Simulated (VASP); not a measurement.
# B (Im-3m) in VASP: notebook

The runs below take B through density of states, with PBE.

All numbers are computed with VASP 6.6.1; they aren't measurements. Logs are shortened: lines on timing, memory, paths and dates and some standing lists are left out, and cuts for length are marked.

**1. The crystal as given**

It takes space group Im-3m (No. 229, cubic). The conventional cell has a = 2.308 Å, b = 2.308 Å, c = 2.308 Å, α = 90.00°, β = 90.00°, γ = 90.00°. B (site symmetry m-3m) has 8 B at 2.00 Å as nearest neighbours.

This isn't the form of B at room conditions, which is rhombohedral.

**2. Density of states, PBE**

The input, POSCAR:

```
B
1.0
   -1.1541931277      1.1541931277      1.1541931277
    1.1541931277     -1.1541931277      1.1541931277
    1.1541931277      1.1541931277     -1.1541931277
B
1
Direct
    0.0000000000      0.0000000000      0.0000000000
```

The input, INCAR.step1:

```
PREC = Accurate
ENCUT = 520
EDIFF = 1E-6
ISMEAR = -1
SIGMA = 0.1
LREAL = False
LASPH = True
NELM = 80
ALGO = Normal
ISIF = 2
LWAVE = False
LCHARG = True
GGA = PE
NBANDS = 8
```

The input, KPOINTS.step1:

```
Automatic mesh
0
Gamma
  22 22 22
```

The input, INCAR.step2:

```
PREC = Accurate
ENCUT = 520
EDIFF = 1E-6
ISMEAR = -5
SIGMA = 0.1
LREAL = False
LASPH = True
NELM = 80
ALGO = Normal
ISIF = 2
LWAVE = False
LCHARG = False
GGA = PE
LORBIT = 10
NEDOS = 2001
ICHARG = 11
```

The input, KPOINTS.step2:

```
Automatic mesh
0
Gamma
  33 33 33
```

Potentials or basis: VASP PAW PBE potentials, release 64 (B).

Launch:

```bash
cat potpaw_PBE.64/B/POTCAR > POTCAR
cp INCAR.step1 INCAR
cp KPOINTS.step1 KPOINTS
mpirun -np 1 vasp_std > vasp.out
cp INCAR.step2 INCAR
cp KPOINTS.step2 KPOINTS
mpirun -np 1 vasp_std > vasp.out
```

OUTCAR:

```text
PREC = Accurate
   ENCUT = 520
   EDIFF = 1E-6
   ISMEAR = -5
   LREAL = False
   LASPH = True
   NELM = 80
   ISIF = 2
   GGA = PE
   LORBIT = 10
   ICHARG = 11

 ion  position               nearest neighbor table
   1  0.000  0.000  0.000-

  LATTYP: Found a body centered cubic cell.
 ALAT       =     2.3083862554

  Lattice vectors:

 A1 = (  -1.1541931277,   1.1541931277,   1.1541931277)
 A2 = (   1.1541931277,  -1.1541931277,   1.1541931277)
 A3 = (   1.1541931277,   1.1541931277,  -1.1541931277)

Analysis of symmetry for initial positions (statically):
=====================================================================
 Subroutine PRICEL returns:
 Original cell was already a primitive cell.

 Routine SETGRP: Setting up the symmetry group for a
 body centered cubic supercell.

 Subroutine GETGRP returns: Found 48 space group operations
 (whereof 48 operations were pure point group operations)
 out of a pool of 48 trial point group operations.

The static configuration has the point symmetry O_h .

Analysis of symmetry for dynamics (positions and initial velocities):
=====================================================================
 Subroutine PRICEL returns:
 Original cell was already a primitive cell.

 Routine SETGRP: Setting up the symmetry group for a
 body centered cubic supercell.

 Subroutine GETGRP returns: Found 48 space group operations
 (whereof 48 operations were pure point group operations)
 out of a pool of 48 trial point group operations.

The dynamic configuration has the point symmetry O_h .

 Subroutine INISYM returns: Found 48 space group operations
 (whereof 48 operations are pure point group operations),
 and found     1 'primitive' translations

----------------------------------------------------------------------------------------

                                     Primitive cell

  volume of cell :       6.1503

  direct lattice vectors                    reciprocal lattice vectors
    -1.154193128  1.154193128  1.154193128     0.000000000  0.433203065  0.433203065
     1.154193128 -1.154193128  1.154193128     0.433203065  0.000000000  0.433203065
     1.154193128  1.154193128 -1.154193128     0.433203065  0.433203065  0.000000000

  length of vectors
     1.999121139  1.999121139  1.999121139     0.612641649  0.612641649  0.612641649

  position of ions in fractional coordinates (direct lattice)
     0.000000000  0.000000000  0.000000000

  ion indices of the primitive-cell ions
   primitive index   ion index
                 1           1

----------------------------------------------------------------------------------------

 KPOINTS: Automatic mesh

Automatic generation of k-mesh.
 Grid dimensions read from file:
 generate k-points for:   33   33   33

 Generating k-lattice:

  Cartesian coordinates                     Fractional coordinates (reciprocal lattice)
     0.000000000  0.013127366  0.013127366     0.030303030  0.000000000  0.000000000
     0.013127366  0.000000000  0.013127366     0.000000000  0.030303030  0.000000000
     0.013127366  0.013127366  0.000000000     0.000000000  0.000000000  0.030303030

  Length of vectors
     0.018564898  0.018564898  0.018564898

  Shift w.r.t. Gamma in fractional coordinates (k-lattice)
     0.000000000  0.000000000  0.000000000

 TETIRR: Found  43590 inequivalent tetrahedra from   215622

 Subroutine IBZKPT returns following result:
 ===========================================

 Found    969 irreducible k-points:

 Following reciprocal coordinates:
            Coordinates               Weight
  0.000000  0.000000  0.000000      1.000000
  0.030303  0.000000  0.000000     12.000000
  0.060606  0.000000  0.000000     12.000000
  0.090909  0.000000  0.000000     12.000000
  0.121212  0.000000  0.000000     12.000000
  0.151515  0.000000  0.000000     12.000000
[... 16 lines left out ...]
  0.181818  0.030303  0.000000     48.000000
  0.212121  0.030303  0.000000     48.000000
 [... further k-points ...]
   k-points           NKPTS =    969   k-points in BZ     NKDIM =    969   number of bands    NBANDS=      5
   number of dos      NEDOS =   2001   number of ions     NIONS =      1
   total plane-waves  NPLWV =   4096
   dimension x,y,z NGX =    16 NGY =   16 NGZ =   16
   dimension x,y,z NGXF=    32 NGYF=   32 NGZF=   32
   ions per type =               1
   NGX,Y,Z   is equivalent  to a cutoff of  13.31, 13.31, 13.31 a.u.
   NGXF,Y,Z  is equivalent  to a cutoff of  26.61, 26.61, 26.61 a.u.
 SYSTEM =  unknown system
   PREC   = accura    normal or accurate (medium, high low for compatibility)
   ISTART =      0    job   : 0-new  1-cont  2-samecut
   ICHARG =     11    charge: 1-file 2-atom 10-const
   ISPIN  =      1    spin polarized calculation?
   LNONCOLLINEAR =      F non collinear calculations
   LSORBIT =      F    spin-orbit coupling
   LASPH  =      T    aspherical Exc in radial PAW
   ENCUT  =  520.0 eV  38.22 Ry    6.18 a.u.   3.72  3.72  3.72*2*pi/ulx,y,z
   NELM   =     80;   NELMIN=  2; NELMDL=  0     # of ELM steps
   EDIFF  = 0.1E-05   stopping-criterion for ELM
   LREAL  =      F    real-space projection
   EDIFFG = 0.1E-04   stopping-criterion for IOM
   NSW    =      0    number of steps for IOM
   IBRION =     -1    ionic relax: 0-MD 1-quasi-New 2-CG
   NFREE  =      0    steps in history (QN), initial steepest desc. (CG)
   ISIF   =      2    stress and relaxation
   ISYM   =      2    0-nonsym 1-usesym 2-fastsym
   POTIM  = 0.5000    time-step for ionic-motion
   TEBEG  =    0.0;   TEEND  =   0.0 temperature during run
   PSTRESS=    0.0 pullay stress
   NELECT =       3.0000    total number of electrons
   NUPDOWN=      -1.0000    fix difference up-down
   EMIN   =  10.00;   EMAX   =-10.00  energy-range for DOS
   EFERMI =   0.00;   METHOD = LEGACY
   ISMEAR =    -5;   SIGMA  =   0.10  broadening in eV -4-tet -1-fermi 0-gaus
   EFERMI_NEDOS =   21; number of points for ismear=-14 and -15
   IALGO  =     38    algorithm
   IMIX   =      4    mixing-type and parameters
     AMIX     =   0.40;   BMIX     =  1.00
     AMIX_MAG =   1.60;   BMIX_MAG =  1.00
  volume/ion in A,a.u.               =       6.15        41.50
  Fermi-wavevector in a.u.,A,eV,Ry     =   1.288695  2.435280 22.595664  1.660734
  Thomas-Fermi vector in A             =   2.420633
   LORBIT       =     10    0 simple, 1 ext, 2 COOP (PROOUT), +10 PAW based schemes
   GGA     = PE    functional components
   LHFCALC =     F    Hartree Fock is set to
   AEXX    =    0.0000 exact exchange contribution
   IVDW    =     0    specifies the selected vdW correction
   LEPSILON=     F    determine dielectric tensor
   LRPA    =     F    only Hartree local field effects (RPA)
 non-spin polarized calculation
 Fermi weights with tetrahedron method with Bloechl corrections
  energy-cutoff  :      520.00
  volume of cell :        6.15
 maximum number of plane-waves:       177

 number of electron       3.0000000 magnetization

 Free energy of the ion-electron system (eV)
  ---------------------------------------------------
  ext. energy  EPLUGINS =         0.00000000
  ---------------------------------------------------
  free energy    TOTEN  =        -4.99107319 eV

  energy without entropy =       -4.99107319  energy(sigma->0) =       -4.99107319

 E-fermi :   9.9933     XC(G=0): -12.8521

 val. band max:       10.1579054437   @ k =   0.2121   0.2121   0.1818
 cond. band min:       9.8873146547   @ k =   0.2121   0.2121   0.2121
 fundamental gap:     -0.2705907891
 Fermi energy:         9.9933211342

 k-point     1 :       0.0000    0.0000    0.0000
  band No.  band energies     occupation
      1      -8.6455      2.00000
      2      25.4975      0.00000
      3      25.4975      0.00000
      4      25.4975      0.00000
      5      43.7528      0.00000

 k-point     2 :       0.0303    0.0000    0.0000
  band No.  band energies     occupation
      1      -8.6040      2.00000
      2      25.3621      0.00000
      3      25.3922      0.00000
      4      25.4722      0.00000
      5      43.3452      0.00000

 k-point     3 :       0.0606    0.0000    0.0000
  band No.  band energies     occupation
      1      -8.4793      2.00000
      2      24.9528      0.00000
      3      25.0907      0.00000
      4      25.3967      0.00000
      5      42.1661      0.00000

 k-point     4 :       0.0909    0.0000    0.0000
  band No.  band energies     occupation
      1      -8.2715      2.00000
      2      24.2645      0.00000
      3      24.6314      0.00000
      4      25.2730      0.00000
      5      40.5955      0.00000

 k-point     5 :       0.1212    0.0000    0.0000
  band No.  band energies     occupation
      1      -7.9808      2.00000
      2      23.2999      0.00000
      3      24.0617      0.00000
      4      25.1041      0.00000
      5      39.1833      0.00000

 k-point     6 :       0.1515    0.0000    0.0000
  band No.  band energies     occupation
      1      -7.6072      2.00000
      2      22.0804      0.00000
      3      23.4277      0.00000
      4      24.8955      0.00000
      5      38.0338      0.00000

 k-point     7 :       0.1818    0.0000    0.0000
  band No.  band energies     occupation
      1      -7.1511      2.00000
      2      20.6493      0.00000
      3      22.7680      0.00000
      4      24.6544      0.00000
      5      37.1496      0.00000

 k-point     8 :       0.2121    0.0000    0.0000
  band No.  band energies     occupation
      1      -6.6130      2.00000
      2      19.0624      0.00000
      3      22.1123      0.00000
      4      24.3901      0.00000
      5      36.5118      0.00000

 k-point     9 :       0.2424    0.0000    0.0000
  band No.  band energies     occupation
      1      -5.9937      2.00000
      2      17.3772      0.00000
      3      21.4832      0.00000
      4      24.1132      0.00000
      5      35.7952      0.00000

 k-point    10 :       0.2727    0.0000    0.0000
  band No.  band energies     occupation
      1      -5.2947      2.00000
      2      15.6443      0.00000
      3      20.8971      0.00000
      4      23.8346      0.00000
      5      34.9908      0.00000

 k-point    11 :       0.3030    0.0000    0.0000
  band No.  band energies     occupation
      1      -4.5184      2.00000
      2      13.9047      0.00000
      3      20.3658      0.00000
      4      23.5652      0.00000
      5      34.2846      0.00000

 k-point    12 :       0.3333    0.0000    0.0000
  band No.  band energies     occupation
      1      -3.6690      2.00000
      2      12.1912     -0.00350
      3      19.8982      0.00000
      4      23.3150      0.00000
      5      33.6777      0.00000

 k-point    13 :       0.3636    0.0000    0.0000
  band No.  band energies     occupation
      1      -2.7541      2.00000
      2      10.5323      0.18148
      3      19.5007      0.00000
      4      23.0929      0.00000
      5      33.1708      0.00000

 k-point    14 :       0.3939    0.0000    0.0000
  band No.  band energies     occupation
      1      -1.7890      2.00000
      2       8.9576      2.06807
      3      19.1778      0.00000
      4      22.9065      0.00000
      5      32.7647      0.00000

 k-point    15 :       0.4242    0.0000    0.0000
  band No.  band energies     occupation
      1      -0.8065      2.00000
      2       7.5107      2.00000
      3      18.9332      0.00000
      4      22.7615      0.00000
      5      32.4598      0.00000

 k-point    16 :       0.4545    0.0000    0.0000
  band No.  band energies     occupation
      1       0.1106      2.00000
      2       6.2804      2.00000
      3      18.7690      0.00000
      4      22.6624      0.00000
      5      32.2564      0.00000

 k-point    17 :       0.4848    0.0000    0.0000
  band No.  band energies     occupation
      1       0.7478      2.00000
      2       5.4858      2.00000
      3      18.6867      0.00000
      4      22.6123      0.00000
      5      32.1549      0.00000

 k-point    18 :       0.0303    0.0303    0.0000
  band No.  band energies     occupation
      1      -8.5208      2.00000
      2      25.0618      0.00000
      3      25.2536      0.00000
      4      25.3847      0.00000
      5      42.5848      0.00000

 k-point    19 :       0.0606    0.0303   -0.0000
  band No.  band energies     occupation
      1      -8.3546      2.00000
      2      24.5259      0.00000
      3      24.8792      0.00000
      4      25.2633      0.00000
      5      41.1974      0.00000

 k-point    20 :       0.0909    0.0303    0.0000
  band No.  band energies     occupation
      1      -8.1053      2.00000
      2      23.7422      0.00000
      3      24.3254      0.00000
      4      25.1058      0.00000
      5      39.7568      0.00000

 k-point    21 :       0.1212    0.0303    0.0000
  band No.  band energies     occupation
      1      -7.7732      2.00000
      2      22.6870      0.00000
      3      23.6836      0.00000
      4      24.9061      0.00000
      5      38.5098      0.00000

 k-point    22 :       0.1515    0.0303    0.0000
  band No.  band energies     occupation
      1      -7.3583      2.00000
      2      21.3812      0.00000
      3      23.0101      0.00000
      4      24.6691      0.00000
      5      37.5247      0.00000

 k-point    23 :       0.1818    0.0303    0.0000
  band No.  band energies     occupation
      1      -6.8611      2.00000
      2      19.8792      0.00000
      3      22.3366      0.00000
      4      24.4032      0.00000
      5      36.7927      0.00000

 k-point    24 :       0.2121    0.0303    0.0000
  band No.  band energies     occupation
      1      -6.2822      2.00000
      2      18.2440      0.00000
      3      21.6855      0.00000
      4      24.1186      0.00000
      5      36.2781      0.00000

 [... further k-points ...]
[... 5 lines left out ...]
  --------------------------------------------------------------------------------------
  -------------------------------------------------------------------------------------
  Total       -0.0290450     -0.0290450     -0.0290450      0.0000000      0.0000000     -0.0000000
  in kB       -7.5663417     -7.5663417     -7.5663417      0.0000000      0.0000000     -0.0000000
  external PRESSURE =      -7.5663417 kB  Pullay stress =       0.0000000 kB

 VOLUME and BASIS-vectors are now :
 -----------------------------------------------------------------------------
  energy-cutoff  :      520.00
  volume of cell :        6.15
      direct lattice vectors                 reciprocal lattice vectors
    -1.154193128  1.154193128  1.154193128     0.000000000  0.433203065  0.433203065
     1.154193128 -1.154193128  1.154193128     0.433203065  0.000000000  0.433203065
     1.154193128  1.154193128 -1.154193128     0.433203065  0.433203065  0.000000000

 POSITION                                       TOTAL-FORCE (eV/Angst)
 -----------------------------------------------------------------------------------
      0.00000      0.00000      0.00000         0.000000     -0.000000     -0.000000
 -----------------------------------------------------------------------------------
    total drift:                               -0.000000      0.000000      0.000000

  FREE ENERGIE OF THE ION-ELECTRON SYSTEM (eV)
  ---------------------------------------------------
  free  energy   TOTEN  =        -4.9910731887 eV

  energy  without entropy=       -4.9910731887  energy(sigma->0) =       -4.99107319

 total charge

# of ion       s       p       d       tot
------------------------------------------
    1        0.671   1.056   0.000   1.727
```

It took 64 s on 1 thread of AMD EPYC 7R13, shared host; peak memory 0.14 GiB.

What came out:

```yaml
Valence_electrons_inside_the_program's_atomic_spheres: B 1.73
```

States per cell in windows of 1 eV (zero at the Fermi level; states under -8 eV left out):
```tsv
from (eV)	total	B1_p	B1_s	B1_d
-8.0	0.18	0.09	0.02	0.00
-7.0	0.14	0.07	0.01	0.00
-6.0	0.10	0.05	0.00	0.00
-5.0	0.11	0.03	0.03	0.00
-4.0	0.29	0.09	0.08	0.00
-3.0	0.27	0.10	0.06	0.00
-2.0	0.23	0.10	0.04	0.00
-1.0	0.22	0.10	0.03	0.00
0.0	0.31	0.13	0.07	0.00
1.0	0.33	0.15	0.07	0.00
2.0	0.31	0.15	0.06	0.00
3.0	0.31	0.15	0.06	0.00
4.0	0.32	0.17	0.06	0.00
5.0	0.31	0.17	0.05	0.00
6.0	0.31	0.18	0.04	0.00
7.0	0.31	0.20	0.03	0.00
```

Caveat: tetrahedron occupations give inexact forces and stress in metals.

(Part 1 of 2 ends here.)
